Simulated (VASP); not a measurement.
Cost and result of VASP (PAW) for the bulk modulus of PdIn (CsCl type). Static lattice, third-order Birch-Murnaghan fit over five volumes. The cost counts the five points of the equation of state, with the same mesh and cut-off at every level. With PBE it took about 80 core-seconds. Costs are core time on shared hosts, one run each; read them as rough ratios.

Unless said otherwise, spin-orbit coupling is left out, though it shifts the bands of the heavy elements here.

```json
[
 {"level": "LDA", "k-mesh": "11×11×11", "cut-off (eV)": "520", "bulk modulus (GPa)": "152", "cost over PBE": "within a factor of 2"},
 {"level": "PBEsol", "k-mesh": "11×11×11", "cut-off (eV)": "520", "bulk modulus (GPa)": "138", "cost over PBE": "within a factor of 2"},
 {"level": "PBE", "k-mesh": "11×11×11", "cut-off (eV)": "520", "bulk modulus (GPa)": "113", "cost over PBE": "reference"},
 {"level": "SCAN", "k-mesh": "11×11×11", "cut-off (eV)": "520", "bulk modulus (GPa)": "[?]", "cost over PBE": "about 6 times"},
 {"level": "r2SCAN", "k-mesh": "11×11×11", "cut-off (eV)": "520", "bulk modulus (GPa)": "[?]", "cost over PBE": "about 6 times"}
]
```

### Question
What belongs in the gaps?

### Answer

- SCAN, bulk modulus (GPa): 136
- r2SCAN, bulk modulus (GPa): 134

The small difference between SCAN and r2SCAN is within the scatter of such fits and shouldn't be read as a ranking.

The compound is PdIn in the CsCl type structure.
